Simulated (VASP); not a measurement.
A hop in Cu (fcc): Mn adatom between hollow sites of the close-packed face, in a supercell of 28 atoms. Nudged elastic band with 3 images between relaxed ends, without a climbing image, so the barrier is a lower bound. These are PBE GGA, VASP's PBE PAW potentials (set 64) (plane waves; VASP 6.6.1) values and carry that method's errors. Numerical set-up: PREC = Normal, LREAL = Auto, ISYM = 0, 400 eV cut-off, 2×2×1 Monkhorst-Pack mesh, first-order Methfessel-Paxton smearing of 0.10 eV, potentials Cu Mn_pv.

The cell holds a wide vacuum, so values per volume refer to the whole cell.

First end (POSCAR):

```
Cu27Mn
1.0
     7.703582    0.000000    0.000000
     3.851791    6.671497    0.000000
     0.000000    0.000000   20.373341
Cu Mn
27 1
Direct
     0.111193    0.111193    0.448339
     0.444482    0.109711    0.448656
     0.779009    0.109801    0.448655
     0.109711    0.444482    0.448656
     0.444463    0.444463    0.446798
     0.779069    0.444683    0.448661
     0.109801    0.779009    0.448655
     0.444683    0.779069    0.448661
     0.777776    0.777776    0.450400
     0.889648    0.221940    0.550514
     0.221873    0.221873    0.550535
     0.555477    0.222255    0.549255
     0.888768    0.555865    0.552712
     0.222255    0.555477    0.549255
     0.555611    0.555611    0.549286
     0.888702    0.888703    0.552688
     0.221940    0.889648    0.550514
     0.555865    0.888768    0.552712
     0.000293    0.000293    0.654085
     0.332915    0.000277    0.654151
     0.665584    0.001978    0.655434
     0.000277    0.332915    0.654151
     0.331139    0.331139    0.651839
     0.671122    0.330962    0.651848
     0.001978    0.665584    0.655434
     0.330962    0.671122    0.651848
     0.665445    0.665445    0.655429
     0.444404    0.444403    0.747456
```

Last end:

```
Cu27Mn
1.0
     7.703582    0.000000    0.000000
     3.851791    6.671497    0.000000
     0.000000    0.000000   20.373341
Cu Mn
27 1
Direct
     0.111898    0.111898    0.449164
     0.442745    0.111899    0.449200
     0.778282    0.109897    0.449282
     0.111899    0.442745    0.449200
     0.443748    0.443748    0.447510
     0.779043    0.443858    0.447503
     0.109897    0.778282    0.449282
     0.443858    0.779043    0.447503
     0.778388    0.778387    0.449285
     0.889363    0.222360    0.550621
     0.222281    0.222281    0.553605
     0.554843    0.222393    0.550657
     0.889357    0.554898    0.550628
     0.222393    0.554843    0.550657
     0.555547    0.555547    0.547815
     0.888772    0.888772    0.552334
     0.222360    0.889363    0.550621
     0.554898    0.889357    0.550628
     0.000358    0.000358    0.653960
     0.334633   -0.002405    0.655440
     0.665757    0.000397    0.654028
    -0.002405    0.334633    0.655440
     0.334771    0.334771    0.655462
     0.669193    0.328700    0.651782
     0.000397    0.665757    0.654028
     0.328700    0.669193    0.651782
     0.668948    0.668948    0.651765
     0.555633    0.555633    0.747448
```

Predict the energy profile and the barrier.

```
image  path length (Å)  E − E(first end) (eV)
-----  ---------------  ---------------------
0                 0.00                  0.000
1                 0.39                  0.010
2                 0.77                  0.018
3                 1.16                  0.006
4                 1.55                 -0.004
```
The highest image is number 2 (counting the first end as 0), 0.77 Å along the path. The barrier is 0.02 eV forward and 0.02 eV back; the ends differ by 0.00 eV.

The cell is a thin slab with vacuum, built from Cu (fcc): Mn adatom between hollow sites of the close-packed face.
